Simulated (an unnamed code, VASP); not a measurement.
# Cross-check of TeWS (2H-WSTe, 1 layer) between VASP and the unnamed code

One calculation is typed for both programs; each brings its own data sets. How far apart do they land? Of the first pair: The structure shown is the start of the unnamed-code relaxation below; VASP solves that cell, so the two are compared at the walk's first step.

Main program and level: unnamed code; plane waves, with VASP 6.6.1 beside it; PBE.

### 1. Set-up

The cell holds 3 atoms: 1 Te, 1 W and 1 S. Its edges and angles: a = 3.365 Å, b = 3.365 Å, c = 18.714 Å, α = 90.0°, β = 90.0°, γ = 120.0°. Vacuum lies along c.

### 2. The unnamed code: relaxation, PBE

The unnamed code runs on its default PAW (the set named soft_2) files.

The two programs are compared at the cell with which this relaxation starts, whose forces are those of its first step.

The input, input.yaml:

```yaml
crystal:
  lattice:
    - [3.365, 0.0, 0.0]
    - [-1.6825, 2.9141754837, 0.0]
    - [0.0, 0.0, 18.7136501912]
  atoms:
    - { symbol: Te, position: [0.3333333333, 0.6666666667, 0.4007769689] }
    - { symbol: W, position: [0.0, 0.0, 0.5127876515] }
    - { symbol: S, position: [0.3333333333, 0.6666666667, 0.5992230311] }
kpoints:
  mp_grid: { grid: [12, 12, 1] }
hamiltonian:
  xc: pbe
scf:
  occupations: { method: fermi_dirac, width: 0.05 }
  convergence: { dr2_threshold: 1.0e-08 }
efield:
  axis: 3
  dipole_correction: true
  ramp_position: 0.97
  ramp_width: 0.04
relax:
  f_tol: 0.01
  cell: { fix: [c, alpha, beta] }
output:
  write_potential: true
  write_density: true
  volumetric_format: npy
```

Started as:

```sh
dft run input.yaml --threads 2 --pin off --max-ram 4096MiB --backend cpu --events-out ev --progress --plain --runs-dir out
```

Numbers of over 12 decimals in the logs are rounded to 6 here.

What it wrote:

```text
Warning: relax.cell: scf.convergence.dr2_threshold = 1e-8 eV is looser than the 3e-10 eV advised for a relaxation that steers and ends on the stress (1e-10 eV for each atom of the cell: 3). What an SCF threshold leaves in a stress goes as its square root, and in the free energy as the threshold itself, and one threshold admits the most on a small cell: [figures from the program's tests cut] Set scf.convergence.dr2_threshold to 3e-10 eV or tighter. The threshold is an SCF's pass mark: one that does not reach it within its budget of iterations ends unconverged, or closes short of it on a stop that the run arms, and scf.convergence.dr2_threshold's page says what that costs each kind of run
Engine: dft, aarch64-unknown-linux-gnu
Pseudopotentials: kind: paw
Pseudopotential: Te, paw, valence charge 16, recommended cutoff 420 eV (normal), Te.paw
Pseudopotential: W, paw, valence charge 14, recommended cutoff 420 eV (normal), W.paw
Pseudopotential: S, paw, valence charge 6, recommended cutoff 420 eV (normal), S.paw
Functional definition: PBE
  parameter kappa = 0.804
  parameter beta = 0.066725
  exchange = pbe_x(kappa = kappa, mu = beta*pi^2/3)
  correlation = pbe_c(beta = beta)
Crystal: 3 atoms, lattice volume = 183.510 Å³
Basis set: ecut = 420 eV, 3615 PW (Γ), exchange–correlation on 48×48×256 points (8 copies of the dense FFT grid, shifted against one another)
Bands: 22, of which v1, the nominal top of the filled ones, is band 18 counted from 1 (17 counted from 0)
Symmetry: 6 space group operations
Space group: P3m1 (ITA 156), of the structure as read, at distance tolerance 5.7e-5 Å
k-points: 19 of 144 (time reversal used)
Non-local potential: Te, projectors of the file, l = 0: 2, l = 1: 2, l = 2: 2, l = 3: 2
Non-local potential: W, projectors of the file, l = 0: 3, l = 1: 2, l = 2: 2, l = 3: 1
Non-local potential: S, projectors of the file, l = 0: 2, l = 1: 2, l = 2: 2
PAW form: soft (Blöchl's): semilocal exchange-correlation on the pseudo side does not see the compensation charge
PAW one-centre angular grid: Te, 590 points (default); XC on 64 Gauss nodes
PAW one-centre angular grid: W, 590 points (default); XC on 64 Gauss nodes
PAW one-centre angular grid: S, 110 points (default); XC on 64 Gauss nodes
Initial density: superposition of atomic densities (neutral atoms: chi_scale 0, normalization atom), corrected by the library's trained network
Initial wavefunctions: pseudopotential atomic-orbital guess
Functional: x = pbe(κ = 0.804, μ = 0.219515), c = pbe(β = 0.066725)
SCF iter   1: F=—  HF=-18267.605807 eV  |F-HF|=—  |Δ(HF+E_count)|=         —  Δρ=3.70e-3  dr2=5.63e-2  ethr=1.77e-3  p=-0.078 e·Å  D=-7.65e-2 V/Å  ΔV_dip=1.43 eV  dr2_dipole=7.39e-3  V_vac-E_F(+/−)=5.46/4.03 eV  ⟨swp⟩=9.2  Hψ=2409  notcnv=0
efield: sawtooth ramp at fractional position 0.9700 (set: `efield.ramp_position`, or a place that a band, a saddle search or an elastic batch's reference lends), width 0.0400; the density the first Hamiltonian is built on has a dipole p = -0.078 e·Å; the dipole correction subtracts the counter field D = -7.65e-2 V/Å, which shifts the + side's vacuum level by +1.43 eV against the − side's; the planar-averaged density in the ramp window peaks in size at 6.7e-5 e/Å³
preconditioner: auto → none  [insulator: Δε(μ)=1.219 eV  Ē_g=7.304 eV  σ=0.050 eV  W_gap=1.00  n_scr=12 (ndim 8)  ℏωp=11.6 eV  f_vac=0.607  D(μ)=0.00/eV (n_scr^D=0)  ε∞_Penn≈3.5]
SCF iter   2: F=—  HF=-18267.724280 eV  |F-HF|=—  |Δ(HF+E_count)|=   1.18e-1  Δρ=7.50e-3  dr2=1.32e0  ethr=1.56e-4  p=-0.016 e·Å  D=-1.62e-2 V/Å  ΔV_dip=0.30 eV  dr2_dipole=4.35e-1  V_vac-E_F(+/−)=4.79/4.49 eV  ⟨swp⟩=4.5  Hψ=1171  notcnv=0
SCF iter   3: F=—  HF=-18267.610441 eV  |F-HF|=—  |Δ(HF+E_count)|=   1.14e-1  Δρ=1.99e-3  dr2=5.03e-2  ethr=1.56e-4  p=-0.094 e·Å  D=-9.27e-2 V/Å  ΔV_dip=1.74 eV  dr2_dipole=1.65e-2  V_vac-E_F(+/−)=5.44/3.71 eV  ⟨swp⟩=4.9  Hψ=1032  notcnv=0
SCF iter   4: F=—  HF=-18267.607270 eV  |F-HF|=—  |Δ(HF+E_count)|=   3.17e-3  Δρ=8.32e-4  dr2=1.27e-3  ethr=1.40e-4  p=-0.082 e·Å  D=-8.05e-2 V/Å  ΔV_dip=1.51 eV  dr2_dipole=1.34e-4  V_vac-E_F(+/−)=5.35/3.84 eV  ⟨swp⟩=1.7  Hψ=596  notcnv=0
SCF iter   5: F=—  HF=-18267.608190 eV  |F-HF|=—  |Δ(HF+E_count)|=   9.20e-4  Δρ=6.36e-4  dr2=3.07e-3  ethr=3.54e-6  p=-0.080 e·Å  D=-7.91e-2 V/Å  ΔV_dip=1.48 eV  dr2_dipole=7.62e-5  V_vac-E_F(+/−)=5.27/3.79 eV  ⟨swp⟩=2.3  Hψ=597  notcnv=0
SCF iter   6: F=—  HF=-18267.607876 eV  |F-HF|=—  |Δ(HF+E_count)|=   3.14e-4  Δρ=1.54e-4  dr2=3.49e-5  ethr=3.54e-6  p=-0.082 e·Å  D=-8.09e-2 V/Å  ΔV_dip=1.51 eV  dr2_dipole=1.29e-8  V_vac-E_F(+/−)=5.32/3.80 eV  ⟨swp⟩=2.0  Hψ=548  notcnv=0
[...]
SCF iter   5: F=—  HF=-18267.959191 eV  |F-HF|=—  |Δ(HF+E_count)|=   3.29e-7  Δρ=9.18e-6  dr2=7.76e-8  ethr=8.80e-9  p=-0.077 e·Å  D=-7.56e-2 V/Å  ΔV_dip=1.42 eV  dr2_dipole=8.99e-10  V_vac-E_F(+/−)=5.09/3.68 eV  ⟨swp⟩=2.0  Hψ=453  notcnv=0
SCF iter   6: F=-18267.959191 eV  HF=-18267.959191 eV  |F-HF|=2.22e-9  |Δ(HF+E_count)|=  6.48e-10  Δρ=2.44e-6  dr2=6.71e-9  ethr=2.78e-11  p=-0.077 e·Å  D=-7.56e-2 V/Å  ΔV_dip=1.42 eV  dr2_dipole=5.62e-12  V_vac-E_F(+/−)=5.09/3.68 eV  ⟨swp⟩=8.4  Hψ=3277  notcnv=0
SCF 5 converged in 6 iterations: F = -18267.959191 eV  dr2 = 6.71e-9
relax step   5: F+E_penalty+E_count = -18267.95919120 eV  Δ(F+E_penalty+E_count) = -2.776e-5 eV  max|allowed force component| = 2.302e-3 eV/Å  Δτ_max = 0.0016 Å  P = +0.000 GPa  Ω = 183.670 Å³  energy of the carried Pulay correction = -1.037e-5 eV  fix = [c, alpha, beta]  reactions: c -0.007 GPa  (6 SCF iters, accepted)
Initial wavefunctions: pseudopotential atomic-orbital guess (no wavefunctions were taken with the density)
iter 1 solved again at ethr=1.65e-7 eV; its pass at ethr=3.10e-3 eV (dr2=5.95e-5 eV) is discarded
SCF iter   1: F=—  HF=-18267.959171 eV  |F-HF|=—  |Δ(HF+E_count)|=         —  Δρ=1.30e-5  dr2=1.25e-8  ethr=1.65e-7  p=-0.077 e·Å  D=-7.56e-2 V/Å  ΔV_dip=1.42 eV  dr2_dipole=5.12e-13  V_vac-E_F(+/−)=5.09/3.68 eV  ⟨swp⟩=4.3  Hψ=3911  notcnv=0
efield: sawtooth ramp at fractional position 0.9700 (set: `efield.ramp_position`, or a place that a band, a saddle search or an elastic batch's reference lends), width 0.0400; the density the first Hamiltonian is built on has a dipole p = -0.077 e·Å; the dipole correction subtracts the counter field D = -7.56e-2 V/Å, which shifts the + side's vacuum level by +1.42 eV against the − side's; the planar-averaged density in the ramp window peaks in size at 4.9e-6 e/Å³
eigensolver tolerance schedule: the retry pair's looser diagonalisation over-reported the residual by 4769.59 of it (diagonalisation noise at 0.34 of the residual, at the tolerance the schedule requests for it); recorded, not acted on — ethr = c·dr2/N_el stays at c = 1.0e-1
preconditioner: auto → none  [insulator: Δε(μ)=1.217 eV  Ē_g=7.817 eV  σ=0.050 eV  W_gap=1.00  n_scr=12 (ndim 8)  ℏωp=11.6 eV  f_vac=0.624  D(μ)=0.00/eV (n_scr^D=0)  ε∞_Penn≈3.2]
SCF iter   2: F=—  HF=-18267.959180 eV  |F-HF|=—  |Δ(HF+E_count)|=   8.27e-6  Δρ=6.50e-6  dr2=2.57e-9  ethr=2.78e-11  p=-0.077 e·Å  D=-7.56e-2 V/Å  ΔV_dip=1.42 eV  dr2_dipole=6.15e-12  V_vac-E_F(+/−)=5.09/3.68 eV  ⟨swp⟩=11.8  Hψ=4033  notcnv=0
SCF iter   3: F=-18267.959202 eV  HF=-18267.959200 eV  |F-HF|=2.05e-6  |Δ(HF+E_count)|=   2.03e-5  Δρ=1.33e-6  dr2=2.55e-9  ethr=7.13e-12  p=-0.077 e·Å  D=-7.56e-2 V/Å  ΔV_dip=1.41 eV  dr2_dipole=4.15e-10  V_vac-E_F(+/−)=5.09/3.68 eV  ⟨swp⟩=8.4  Hψ=3057  notcnv=0
SCF 6 converged in 3 iterations: F = -18267.959202 eV  dr2 = 2.55e-9
relax step   6: F+E_penalty+E_count = -18267.95920205 eV  Δ(F+E_penalty+E_count) = -1.084e-5 eV  max|allowed force component| = 2.349e-3 eV/Å  Δτ_max = 0.0000 Å  P = +0.001 GPa  Ω = 183.670 Å³  fix = [c, alpha, beta]  reactions: c -0.007 GPa  stress off target by 4.52e-3 GPa on what of the cell is left free  SCF on the basis re-selected at this cell (its energy is not comparable with the rows above)  (3 SCF iters)
basis re-selected at this cell: Δ(F+E_penalty+E_count) = -1.084e-5 eV, ΔP = +0.001 GPa vs the last step (what re-selecting the basis moved, of the pressure what is left beyond the Pulay correction that the steps carried, after the strain that the cell walked since its last selection, with what the two solves' SCF thresholds leave and, on support functions, any second-order correction that the steps lacked; it is no m [...]
WARN: The input density's exchange-correlation potential varies sharply where the density is thin. Do not read a vacuum level from v_tot or v_xc, or from such a field of the output density. On a cell that repeats whose density bears no net charge and no dipole along the vacuum's axis use v_es (v_loc + v_h of the components); under efield.dipole_correction with no amplitude use v_es + v_field, which holds any external [...]
SCF converged after 3 iterations
Free energy (F): -18267.959202 eV
Harris-Foulkes:  -18267.959200 eV  (|F-HF|=2.05e-6)
Internal energy: -18267.959202 eV  (E = F + TS)
E sigma→0 (E₀):  -18267.959202 eV
Entropy (-TS):   -0.000000 eV (-0.000 meV/atom)
Fermi energy:    1.657332 eV
Dipole field:    D = -0.075642 V/Å  (p = -0.076778 e·Å, saw-weighted, corrected)
Work function:   Φ+ = 5.0925 eV   Φ− = 3.6769 eV
Levels:          The Fermi level and band energies are counted from a zero that moves with the ramp; work functions are not
--- Per-component energies (eV) ---
  E_band       = -801.651697
  E_kinetic    = 738.273576
  E_local      = -22690.730729  (includes V_loc(G=0)·N_el)
  E_nonlocal   = -280.581969
  E_hartree    = 11186.626468
  E_xc         = -488.391444
  E_vxc        = -430.502376  (∫ρ·V_xc dr)
  E_paw        = -13825.687017  (= ΣΔE_a)
  E_vpaw       = -510.845969  (= ΣTr[D̂ρ^β])
  E_aug_tail   = -0.000235  (compensation charges beyond the density's cutoff)
  E_efield     = 0.002904  (sawtooth field / dipole correction)
  E_vefield    = -0.517735  (∫n·V_field dr)
  E_ewald      = 7092.529244
  E_smearing   = -0.000000  (= −TS)
  E_closure    = 0.000000  (closes the sum)
  Σ components = -18267.959202   (vs F -18267.959202, Δ=0.00e0)
--- Forces (eV/Å), atoms counted from 1 ---
  atom   1  Te    -0.00000000    -0.00000000     0.00212389
  atom   2  W      0.00000000     0.00000000     0.00023665
  atom   3  S      0.00000000     0.00000000    -0.00234347
  max |Σ_I F_I| component: 1.71e-5 eV/Å
--- Stress (GPa, compression-positive) ---
        0.004515       0.000000       0.000000
        0.000000       0.004515       0.000000
        0.000000       0.000000      -0.006698
  P = ⅓ Tr σ = 0.0008 GPa (0.008 kbar)
--- Band table (eV; the first three rows and the last of 19) ---
  k-point 0: bands = [... 14 lower, -1.6661, 0.0684, 0.0684, 1.0575, 3.6616, 3.6616, 4.6102, 4.6160]
  k-point 1: bands = [... 14 lower, -1.5407, -0.1309, -0.0296, 1.0092, 3.5443, 3.7333, 3.9970, 4.5118]
  k-point 2: bands = [... 14 lower, -1.6517, -0.5982, -0.1877, 0.7512, 3.0102, 3.6282, 3.6405, 4.5382]
  k-point 18: bands = [... 14 lower, -2.6582, -2.4295, -1.1703, 0.7290, 2.2741, 3.4376, 4.2818, 5.6984]
--- Relaxed structure (5 steps of the walk, 5 accepted, 1 SCFs on fresh bases) ---
  F+E_penalty+E_count = -18267.95920205 eV   max|allowed force component| = 2.349e-3 eV/Å   (the final SCF, on the basis selected at the relaxed cell)
  cell:  # Å, volume = 183.6700 Å³
    - [3.366468, 0, 0]
    - [-1.683234, 2.915447, 0]
    - [0, 0, 18.7136501912]
  atoms:
    - { symbol: Te, position: [0.333333, 0.666667, 0.409789] }
    - { symbol: W, position: [-3.48358113975874e-19, -3.700743415524894e-17, 0.511941] }
    - { symbol: S, position: [0.333333, 0.666667, 0.591058] }
```

Wall time 17 s (2 threads of Arm Neoverse V2, shared host); peak memory 0.43 GiB.

### 3. VASP: single point, PBE, start cell, pair 1

The same cell, functional, mesh and smearing now go to VASP, with its own data sets.

Lines of VASP's logs that name or quote its potential files are left out.

The input, INCAR:

```
SYSTEM = TeWS
PREC = Accurate
ENCUT = 520
EDIFF = 1E-06
NELM = 120
ISMEAR = -1
SIGMA = 0.05
LREAL = .FALSE.
ALGO = Normal
GGA = PE
NBANDS = 15
LASPH = .TRUE.
LORBIT = 11
LWAVE = .FALSE.
LCHARG = .FALSE.
ISIF = 2
LDIPOL = .TRUE.
IDIPOL = 3
DIPOL = 0.5 0.5 0.505
LVHAR = .TRUE.
GGA_COMPAT = .FALSE.
EFERMI = MIDGAP
NELMDL = -8
```

The input, POSCAR:

```
TeWS
1.0
    3.3650000000      0.0000000000      0.0000000000
   -1.6825000000      2.9141750000      0.0000000000
    0.0000000000      0.0000000000     18.7136500000
Te W S
1 1 1
Direct
    0.3333334477      0.6666668954      0.4007769730
    0.0000000000      0.0000000000      0.5127876710
    0.3333334477      0.6666668954      0.5992230270
```

The input, KPOINTS:

```
Automatic mesh
0
Gamma
12 12 1
0 0 0
```

PAW data sets: Te, W and S (PBE family, release 64).

Started as:

```sh
mpirun -np 1 vasp_std
```

What it wrote:

```text
[banner, memory and clock lines left out]
running    1 mpi-ranks, on    1 nodes
 distrk:  each k-point on    1 cores,    1 groups
 distr:  one band on    1 cores,    1 groups

 POSCAR found type information on POSCAR TeW S
 POSCAR found :  3 types and       3 ions
 LDA part: xc-table for (Slater+PW92), standard interpolation
 POSCAR, INCAR and KPOINTS ok, starting setup
 FFT: planning ... GRIDC
 FFT: planning ... GRID_SOFT
 FFT: planning ... GRID
 WAVECAR not read
 entering main loop
       N       E                     dE             d eps       ncg     rms          rms(c)
DAV:   1     0.108658321609E+03    0.10866E+03   -0.60802E+03   570   0.888E+02
DAV:   2    -0.104739317859E+02   -0.11913E+03   -0.11095E+03   936   0.167E+02
DAV:   3    -0.221020880832E+02   -0.11628E+02   -0.11512E+02   773   0.592E+01
DAV:   4    -0.223766467561E+02   -0.27456E+00   -0.27349E+00   777   0.110E+01
DAV:   5    -0.223852738050E+02   -0.86270E-02   -0.86251E-02   906   0.183E+00
DAV:   6    -0.223854358420E+02   -0.16204E-03   -0.16204E-03   830   0.201E-01
DAV:   7    -0.223854386858E+02   -0.28438E-05   -0.28437E-05   921   0.250E-02
DAV:   8    -0.223854387152E+02   -0.29385E-07   -0.29411E-07   633   0.252E-03    0.188E+01
DAV:   9    -0.212833483934E+02    0.11021E+01   -0.38880E+00   863   0.138E+01    0.824E+00
DAV:  10    -0.211859712298E+02    0.97377E-01   -0.21204E+00   775   0.102E+01    0.499E+00
DAV:  11    -0.210133253998E+02    0.17265E+00   -0.67249E-01   740   0.559E+00    0.908E-01
DAV:  13    -0.209992833848E+02    0.72562E-03   -0.13043E-02   773   0.789E-01    0.446E-01
DAV:  14    -0.209992586299E+02    0.24755E-04   -0.13803E-03   802   0.224E-01    0.388E-01
DAV:  15    -0.209985237845E+02    0.73485E-03   -0.15680E-03   842   0.238E-01    0.180E-01
[...]
DAV:  22    -0.209982514612E+02   -0.94708E-05   -0.11976E-06   639   0.558E-03    0.697E-03
DAV:  23    -0.209982689433E+02   -0.17482E-04   -0.18501E-06   679   0.706E-03    0.365E-03
DAV:  24    -0.209982837542E+02   -0.14811E-04   -0.92210E-07   663   0.453E-03    0.776E-03
DAV:  25    -0.209982924837E+02   -0.87296E-05   -0.25191E-07   586   0.215E-03    0.458E-03
DAV:  26    -0.209982990715E+02   -0.65878E-05   -0.35420E-07   580   0.227E-03    0.881E-04
DAV:  27    -0.209983014868E+02   -0.24152E-05   -0.10504E-07   600   0.124E-03    0.103E-03
DAV:  28    -0.209983025439E+02   -0.10572E-05   -0.37661E-08   551   0.829E-04    0.937E-04
DAV:  29    -0.209983028600E+02   -0.31606E-06   -0.98141E-09   544   0.460E-04
   1 F= -.20998303E+02 E0= -.20998302E+02  d E =-.148262E-05
```

[end of part 1 of 2]

[Lines on the potential files, build, host, timing and source positions are cut from VASP's logs without a mark.]

[Logs are printed without paths, hosts, clocks, repeated set-up lines and the standing remarks that a program may print on its own settings, such as how far it seeks lower states.]

[Hosts, paths, dates, database ids (printed as entryN), source tags and the programs' standing remarks are cut or masked in the printed files.]

[VASP runs that did not converge can be left out without a line of their own.]
